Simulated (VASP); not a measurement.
Calculation: PBE GGA, VASP's PBE PAW potentials (set 64) (plane waves; VASP).

The input files of a VASP run:

File KPOINTS:
```
Automatic mesh
0
Gamma
6 9 1
0 0 0
```

**INCAR**
```
SYSTEM = Ti(100) slab
PREC = Normal
ENCUT = 400
EDIFF = 1E-6
NELM = 100
ALGO = Normal
LREAL = .FALSE.
LASPH = .TRUE.
ISMEAR = 1
SIGMA = 0.1
GGA = PE
LMAXMIX = 4
LWAVE = .FALSE.
LCHARG = .FALSE.
NELMIN = 4
LDIPOL = .TRUE.
IDIPOL = 3
DIPOL = 0.5 0.5 0.5
LVHAR = .TRUE.
LORBIT = 11
```

POSCAR:
```
Ti(100) slab
1
    4.6506628938     0.0000000000     0.0000000000
    0.0000000000     2.9338911629     0.0000000000
    0.0000000000     0.0000000000    25.0813880087
Ti
8
Direct
  0.2500000000   0.5000000000   0.3670076584
  0.7500000000   0.0000000000   0.3341286321
  0.2500000000   0.0000000000   0.4671142478
  0.7500000000   0.5000000000   0.4311137201
  0.2500000000   0.5000000000   0.5688862799
  0.7500000000   1.0000000000   0.5328857522
  0.2500000000   1.0000000000   0.6658713679
  0.7500000000   0.5000000000   0.6329923416
```

POTCAR, in this order: Ti_sv (PBE.64 set). Program: vasp_std. Read from the step before: WAVECAR.

### Question
What does the run give for the energy per atom (σ→0), band gap (on the k-mesh)?

### Answer

The energy per atom (σ→0) is -7.394 eV/atom and the band gap (on the k-mesh) comes out as none (metal, semimetal or under 0.01 eV).

### OSZICAR
```
       N       E                     dE             d eps       ncg     rms          rms(c)
DAV:   1    -0.591598520393E+02   -0.59160E+02   -0.15643E-04  2878   0.899E-02    0.435E-02
DAV:   2    -0.591602116063E+02   -0.35957E-03   -0.32332E-03  3207   0.410E-01    0.180E-01
DAV:   3    -0.591598211346E+02    0.39047E-03   -0.19485E-03  3159   0.324E-01    0.217E-02
DAV:   4    -0.591598270265E+02   -0.58919E-05   -0.93065E-05  2574   0.537E-02    0.533E-03
DAV:   5    -0.591598284759E+02   -0.14493E-05   -0.11082E-05  2609   0.186E-02    0.359E-03
DAV:   6    -0.591598283695E+02    0.10641E-06   -0.18352E-06  1865   0.127E-02
   1 F= -.59159828E+02 E0= -.59154364E+02  d E =-.163928E-01
```

The cell is a thin slab with vacuum, built from Ti (hcp): (100) face.
